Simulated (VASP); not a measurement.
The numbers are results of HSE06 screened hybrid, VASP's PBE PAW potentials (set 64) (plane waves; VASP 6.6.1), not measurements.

VASP ran on this input.

**KPOINTS**
```
Automatic mesh
0
Gamma
1 1 1
0 0 0
```

### INCAR
```
SYSTEM = Hf32O64
PREC = Normal
ENCUT = 400
EDIFF = 1E-5
NELM = 50
ALGO = Normal
LREAL = Auto
LASPH = .TRUE.
ISMEAR = 0
SIGMA = 0.05
GGA = PE
LMAXMIX = 6
LWAVE = .FALSE.
LCHARG = .FALSE.
NELMIN = 4
SYMPREC = 1E-4
HFSCREEN = 0.2
AEXX = 0.25
LHFCALC = .TRUE.
PRECFOCK = Fast
ISYM = 3
ISIF = 0
LVHAR = .TRUE.
```

POSCAR:
```
Hf32O64
1.0
 10.2706259136   0.0000000000  -0.0142666466
  0.0000000000  10.3806340934   0.0000000000
 -1.7810476476   0.0000000000  10.4743597843
Hf O
32 64
Cart
  0.7894724683   2.3711803442   3.7022294262
  3.4553166647   2.8191367025   1.5278171426
  3.0100547528   4.9663388675   4.1464070887
  1.2347343802   0.2239781792   1.0836394801
 -0.1010513555   2.3711803442   8.9394093184
  2.5647928409   2.8191367025   6.7649970348
  2.1195309290   4.9663388675   9.3835869809
  0.3442105564   0.2239781792   6.3208193723
  0.7894724683   7.5614973909   3.7022294262
  3.4553166647   8.0094537492   1.5278171426
  3.0100547528  10.1566559142   4.1464070887
  1.2347343802   5.4142952259   1.0836394801
 -0.1010513555   7.5614973909   8.9394093184
  2.5647928409   8.0094537492   6.7649970348
  2.1195309290  10.1566559142   9.3835869809
  0.3442105564   5.4142952259   6.3208193723
  5.9247854251   2.3711803442   3.6950961029
  8.5906296215   2.8191367025   1.5206838193
  8.1453677096   4.9663388675   4.1392737654
  6.3700473370   0.2239781792   1.0765061568
  5.0342616013   2.3711803442   8.9322759951
  7.7001057977   2.8191367025   6.7578637115
  7.2548438858   4.9663388675   9.3764536576
  5.4795235132   0.2239781792   6.3136860490
  5.9247854251   7.5614973909   3.6950961029
  8.5906296215   8.0094537492   1.5206838193
  8.1453677096  10.1566559142   4.1392737654
  6.3700473370   5.4142952259   1.0765061568
  5.0342616013   7.5614973909   8.9322759951
  7.7001057977   8.0094537492   6.7578637115
  7.2548438858  10.1566559142   9.3764536576
  5.4795235132   5.4142952259   6.3136860490
  1.4311951357   3.8548273969   5.1234708446
  2.8135939973   1.3354896498   0.1065757243
  2.3683320854   1.2596688735   2.7251656704
  1.8764570476   3.9306481732   2.5048808985
  0.0420210407   1.7181303641   1.8136787791
  4.2027680923   3.4721866826   3.4163677898
  4.6480300042   4.3132888874   0.7977778437
 -0.4032408712   0.8770281593   4.4322687252
  0.5406713119   3.8548273969  10.3606507367
  1.9230701735   1.3354896498   5.3437556164
  1.4778082616   1.2596688735   7.9623455625
  0.9859332238   3.9306481732   7.7420607906
 -0.8485027831   1.7181303641   7.0508586712
  3.3122442685   3.4721866826   8.6535476819
  3.7575061804   4.3132888874   6.0349577358
 -1.2937646950   0.8770281593   9.6694486173
  1.4311951357   9.0451444436   5.1234708446
  2.8135939973   6.5258066965   0.1065757243
  2.3683320854   6.4499859202   2.7251656704
  1.8764570476   9.1209652199   2.5048808985
  0.0420210407   6.9084474108   1.8136787791
  4.2027680923   8.6625037293   3.4163677898
  4.6480300042   9.5036059341   0.7977778437
 -0.4032408712   6.0673452060   4.4322687252
  0.5406713119   9.0451444436  10.3606507367
  1.9230701735   6.5258066965   5.3437556164
  1.4778082616   6.4499859202   7.9623455625
  0.9859332238   9.1209652199   7.7420607906
 -0.8485027831   6.9084474108   7.0508586712
  3.3122442685   8.6625037293   8.6535476819
  3.7575061804   9.5036059341   6.0349577358
 -1.2937646950   6.0673452060   9.6694486173
  6.5665080925   3.8548273969   5.1163375213
  7.9489069541   1.3354896498   0.0994424010
  7.5036450422   1.2596688735   2.7180323471
  7.0117700044   3.9306481732   2.4977475752
  5.1773339975   1.7181303641   1.8065454558
  9.3380810491   3.4721866826   3.4092344665
  9.7833429610   4.3132888874   0.7906445204
  4.7320720856   0.8770281593   4.4251354019
  5.6759842687   3.8548273969  10.3535174134
  7.0583831303   1.3354896498   5.3366222931
  6.6131212184   1.2596688735   7.9552122392
  6.1212461806   3.9306481732   7.7349274673
  4.2868101737   1.7181303641   7.0437253479
  8.4475572253   3.4721866826   8.6464143586
  8.8928191372   4.3132888874   6.0278244125
  3.8415482618   0.8770281593   9.6623152940
  6.5665080925   9.0451444436   5.1163375213
  7.9489069541   6.5258066965   0.0994424010
  7.5036450422   6.4499859202   2.7180323471
  7.0117700044   9.1209652199   2.4977475752
  5.1773339975   6.9084474108   1.8065454558
  9.3380810491   8.6625037293   3.4092344665
  9.7833429610   9.5036059341   0.7906445204
  4.7320720856   6.0673452060   4.4251354019
  5.6759842687   9.0451444436  10.3535174134
  7.0583831303   6.5258066965   5.3366222931
  6.6131212184   6.4499859202   7.9552122392
  6.1212461806   9.1209652199   7.7349274673
  4.2868101737   6.9084474108   7.0437253479
  8.4475572253   8.6625037293   8.6464143586
  8.8928191372   9.5036059341   6.0278244125
  3.8415482618   6.0673452060   9.6623152940
```

POTCAR, in this order: Hf O (PBE.64 set). Program: vasp_gam. Read from the step before: WAVECAR.

Output of the run:

### OUTCAR
```
 ion  position               nearest neighbor table
   1  0.138  0.228  0.354-  40 2.05  70 2.06  37 2.13  33 2.15  35 2.16  36 2.25  42 2.25  18 3.32
                             4 3.42   8 3.42   3 3.44  11 3.44   2 3.47   6 3.57
   2  0.362  0.272  0.146-  39 2.05  69 2.06  38 2.13  34 2.15  36 2.16  35 2.25  41 2.25  17 3.32
                             3 3.42   7 3.42   4 3.44  12 3.44   1 3.47   5 3.57
   3  0.362  0.478  0.396-  38 2.05  88 2.06  47 2.13  51 2.15  33 2.16  58 2.25  36 2.25  32 3.32
                             2 3.42   6 3.42   1 3.44   9 3.44  16 3.47  12 3.57
   4  0.138  0.022  0.104-  37 2.05  87 2.06  48 2.13  52 2.15  34 2.16  57 2.25  35 2.25  31 3.32
                             1 3.42   5 3.42   2 3.44  10 3.44  15 3.47  11 3.57
   5  0.138  0.228  0.854-  48 2.05  78 2.06  45 2.13  41 2.15  43 2.16  44 2.25  34 2.25  22 3.32
                             4 3.42   8 3.42   7 3.44  15 3.44   6 3.47   2 3.57
   6  0.362  0.272  0.646-  47 2.05  77 2.06  46 2.13  42 2.15  44 2.16  43 2.25  33 2.25  21 3.32
                             3 3.42   7 3.42   8 3.44  16 3.44   5 3.47   1 3.57
   7  0.362  0.478  0.896-  46 2.05  96 2.06  39 2.13  59 2.15  41 2.16  50 2.25  44 2.25  28 3.32
                             2 3.42   6 3.42   5 3.44  13 3.44  12 3.47  16 3.57
   8  0.138  0.022  0.604-  45 2.05  95 2.06  40 2.13  60 2.15  42 2.16  49 2.25  43 2.25  27 3.32
                             1 3.42   5 3.42   6 3.44  14 3.44  11 3.47  15 3.57
   9  0.138  0.728  0.354-  56 2.05  86 2.06  53 2.13  49 2.15  51 2.16  52 2.25  58 2.25  26 3.32
                            12 3.42  16 3.42   3 3.44  11 3.44  10 3.47  14 3.57
  10  0.362  0.772  0.146-  55 2.05  85 2.06  54 2.13  50 2.15  52 2.16  51 2.25  57 2.25  25 3.32
                            11 3.42  15 3.42  12 3.44   4 3.44   9 3.47  13 3.57
  11  0.362  0.978  0.396-  54 2.05  72 2.06  63 2.13  35 2.15  49 2.16  42 2.25  52 2.25  24 3.32
                            10 3.42  14 3.42   1 3.44   9 3.44   8 3.47   4 3.57
  12  0.138  0.522  0.104-  53 2.05  71 2.06  64 2.13  36 2.15  50 2.16  41 2.25  51 2.25  23 3.32
                             9 3.42  13 3.42  10 3.44   2 3.44   7 3.47   3 3.57
...
```

### OSZICAR
```
       N       E                     dE             d eps       ncg     rms          rms(c)
DAV:   1    -0.117194385020E+04   -0.11719E+04   -0.42035E+01   712   0.114E+01    0.275E+01
DAV:   2    -0.117187386121E+04    0.69989E-01   -0.16045E+00   808   0.203E+00    0.216E+01
DAV:   3    -0.117175506604E+04    0.11880E+00   -0.43472E-01   712   0.919E-01    0.142E+01
DAV:   4    -0.117173005235E+04    0.25014E-01   -0.44707E-02   680   0.370E-01    0.883E+00
DAV:   5    -0.117172118410E+04    0.88683E-02   -0.12941E-02   704   0.224E-01    0.540E+00
DAV:   6    -0.117171944087E+04    0.17432E-02   -0.30708E-03   672   0.107E-01    0.331E+00
DAV:   7    -0.117171906547E+04    0.37540E-03   -0.79444E-04   776   0.479E-02    0.204E+00
DAV:   8    -0.117171907190E+04   -0.64297E-05   -0.23921E-04   728   0.282E-02    0.126E+00
DAV:   9    -0.117171912607E+04   -0.54169E-04   -0.43713E-05   648   0.133E-02    0.765E-01
DAV:  10    -0.117171917266E+04   -0.46595E-04   -0.14387E-05   416   0.852E-03    0.462E-01
DAV:  11    -0.117171920479E+04   -0.32131E-04   -0.69027E-06   368   0.514E-03    0.282E-01
DAV:  12    -0.117171922521E+04   -0.20418E-04   -0.21874E-06   368   0.267E-03    0.172E-01
DAV:  13    -0.117171923768E+04   -0.12472E-04   -0.10255E-06   344   0.197E-03    0.105E-01
DAV:  14    -0.117171924525E+04   -0.75697E-05   -0.43983E-07   344   0.123E-03
   1 F= -.11717192E+04 E0= -.11717192E+04  d E =-.171296E-17
```

File OUTCAR:
```
------------------------ aborting loop because EDIFF is reached ----------------------------------------
  volume of cell :     1116.47
      direct lattice vectors                 reciprocal lattice vectors
    10.270625914  0.000000000 -0.014266647     0.097388052  0.000000000  0.016559748
     0.000000000 10.380634093  0.000000000     0.000000000  0.096333229  0.000000000
    -1.781047648  0.000000000 10.474359784     0.000132648  0.000000000  0.095493784
 POSITION                                       TOTAL-FORCE (eV/Angst)
 -----------------------------------------------------------------------------------
      0.78947      2.37118      3.70223        -0.180400     -0.023057     -0.099155
      3.45532      2.81914      1.52782         0.180400      0.023057      0.099155
      3.01005      4.96634      4.14641         0.180400     -0.023057      0.099155
      1.23473      0.22398      1.08364        -0.180400      0.023057     -0.099155
     -0.10105      2.37118      8.93941        -0.180400     -0.023057     -0.099155
      2.56479      2.81914      6.76500         0.180400      0.023057      0.099155
      2.11953      4.96634      9.38359         0.180400     -0.023057      0.099155
      0.34421      0.22398      6.32082        -0.180400      0.023057     -0.099155
      0.78947      7.56150      3.70223        -0.180400     -0.023057     -0.099155
      3.45532      8.00945      1.52782         0.180400      0.023057      0.099155
      3.01005     10.15666      4.14641         0.180400     -0.023057      0.099155
      1.23473      5.41430      1.08364        -0.180400      0.023057     -0.099155
     -0.10105      7.56150      8.93941        -0.180400     -0.023057     -0.099155
      2.56479      8.00945      6.76500         0.180400      0.023057      0.099155
      2.11953     10.15666      9.38359         0.180400     -0.023057      0.099155
      0.34421      5.41430      6.32082        -0.180400      0.023057     -0.099155
      5.92479      2.37118      3.69510        -0.180400     -0.023057     -0.099155
      8.59063      2.81914      1.52068         0.180400      0.023057      0.099155
      8.14537      4.96634      4.13927         0.180400     -0.023057      0.099155
      6.37005      0.22398      1.07651        -0.180400      0.023057     -0.099155
      5.03426      2.37118      8.93228        -0.180400     -0.023057     -0.099155
      7.70011      2.81914      6.75786         0.180400      0.023057      0.099155
      7.25484      4.96634      9.37645         0.180400     -0.023057      0.099155
      5.47952      0.22398      6.31369        -0.180400      0.023057     -0.099155
      5.92479      7.56150      3.69510        -0.180400     -0.023057     -0.099155
      8.59063      8.00945      1.52068         0.180400      0.023057      0.099155
      8.14537     10.15666      4.13927         0.180400     -0.023057      0.099155
      6.37005      5.41430      1.07651        -0.180400      0.023057     -0.099155
      5.03426      7.56150      8.93228        -0.180400     -0.023057     -0.099155
      7.70011      8.00945      6.75786         0.180400      0.023057      0.099155
      7.25484     10.15666      9.37645         0.180400     -0.023057      0.099155
      5.47952      5.41430      6.31369        -0.180400      0.023057     -0.099155
      1.43120      3.85483      5.12347         0.134323     -0.032250      0.002763
      2.81359      1.33549      0.10658        -0.134323      0.032250     -0.002763
      2.36833      1.25967      2.72517        -0.134323     -0.032250     -0.002763
      1.87646      3.93065      2.50488         0.134323      0.032250      0.002763
      0.04202      1.71813      1.81368         0.032312      0.024576      0.069511
      4.20277      3.47219      3.41637        -0.032312     -0.024576     -0.069511
      4.64803      4.31329      0.79778        -0.032312      0.024576     -0.069511
     -0.40324      0.87703      4.43227         0.032312     -0.024576      0.069511
      0.54067      3.85483     10.36065         0.134323     -0.032250      0.002763
      1.92307      1.33549      5.34376        -0.134323      0.032250     -0.002763
      1.47781      1.25967      7.96235        -0.134323     -0.032250     -0.002763
      0.98593      3.93065      7.74206         0.134323      0.032250      0.002763
     -0.84850      1.71813      7.05086         0.032312      0.024576      0.069511
      3.31224      3.47219      8.65355        -0.032312     -0.024576     -0.069511
      3.75751      4.31329      6.03496        -0.032312      0.024576     -0.069511
     -1.29376      0.87703      9.66945         0.032312     -0.024576      0.069511
      1.43120      9.04514      5.12347         0.134323     -0.032250      0.002763
      2.81359      6.52581      0.10658        -0.134323      0.032250     -0.002763
      2.36833      6.44999      2.72517        -0.134323     -0.032250     -0.002763
      1.87646      9.12097      2.50488         0.134323      0.032250      0.002763
      0.04202      6.90845      1.81368         0.032312      0.024576      0.069511
      4.20277      8.66250      3.41637        -0.032312     -0.024576     -0.069511
      4.64803      9.50361      0.79778        -0.032312      0.024576     -0.069511
     -0.40324      6.06735      4.43227         0.032312     -0.024576      0.069511
      0.54067      9.04514     10.36065         0.134323     -0.032250      0.002763
      1.92307      6.52581      5.34376        -0.134323      0.032250     -0.002763
      1.47781      6.44999      7.96235        -0.134323     -0.032250     -0.002763
      0.98593      9.12097      7.74206         0.134323      0.032250      0.002763
     -0.84850      6.90845      7.05086         0.032312      0.024576      0.069511
      3.31224      8.66250      8.65355        -0.032312     -0.024576     -0.069511
      3.75751      9.50361      6.03496        -0.032312      0.024576     -0.069511
     -1.29376      6.06735      9.66945         0.032312     -0.024576      0.069511
      6.56651      3.85483      5.11634         0.134323     -0.032250      0.002763
      7.94891      1.33549      0.09944        -0.134323      0.032250     -0.002763
      7.50365      1.25967      2.71803        -0.134323     -0.032250     -0.002763
      7.01177      3.93065      2.49775         0.134323      0.032250      0.002763
      5.17733      1.71813      1.80655         0.032312      0.024576      0.069511
      9.33808      3.47219      3.40923        -0.032312     -0.024576     -0.069511
      9.78334      4.31329      0.79064        -0.032312      0.024576     -0.069511
      4.73207      0.87703      4.42514         0.032312     -0.024576      0.069511
      5.67598      3.85483     10.35352         0.134323     -0.032250      0.002763
      7.05838      1.33549      5.33662        -0.134323      0.032250     -0.002763
      6.61312      1.25967      7.95521        -0.134323     -0.032250     -0.002763
      6.12125      3.93065      7.73493         0.134323      0.032250      0.002763
      4.28681      1.71813      7.04373         0.032312      0.024576      0.069511
      8.44756      3.47219      8.64641        -0.032312     -0.024576     -0.069511
      8.89282      4.31329      6.02782        -0.032312      0.024576     -0.069511
      3.84155      0.87703      9.66232         0.032312     -0.024576      0.069511
      6.56651      9.04514      5.11634         0.134323     -0.032250      0.002763
      7.94891      6.52581      0.09944        -0.134323      0.032250     -0.002763
      7.50365      6.44999      2.71803        -0.134323     -0.032250     -0.002763
      7.01177      9.12097      2.49775         0.134323      0.032250      0.002763
      5.17733      6.90845      1.80655         0.032312      0.024576      0.069511
      9.33808      8.66250      3.40923        -0.032312     -0.024576     -0.069511
      9.78334      9.50361      0.79064        -0.032312      0.024576     -0.069511
      4.73207      6.06735      4.42514         0.032312     -0.024576      0.069511
      5.67598      9.04514     10.35352         0.134323     -0.032250      0.002763
      7.05838      6.52581      5.33662        -0.134323      0.032250     -0.002763
      6.61312      6.44999      7.95521        -0.134323     -0.032250     -0.002763
      6.12125      9.12097      7.73493         0.134323      0.032250      0.002763
      4.28681      6.90845      7.04373         0.032312      0.024576      0.069511
      8.44756      8.66250      8.64641        -0.032312     -0.024576     -0.069511
      8.89282      9.50361      6.02782        -0.032312      0.024576     -0.069511
      3.84155      6.06735      9.66232         0.032312     -0.024576      0.069511
 -----------------------------------------------------------------------------------
    total drift:                                0.000001      0.000000      0.000003
  FREE ENERGIE OF THE ION-ELECTRON SYSTEM (eV)
  ---------------------------------------------------
  free  energy   TOTEN  =     -1171.7192452537 eV

...
```
(Selected blocks of OUTCAR.)

The supercell is sampled at Γ alone, which is coarse: total energies, pressure and levels can be off, energies of defects by several tenths of an eV.

The cell is a supercell of monoclinic HfO2 (P2_1/c), the stable phase at ambient conditions. The cell's shape comes from a PBE relaxation.
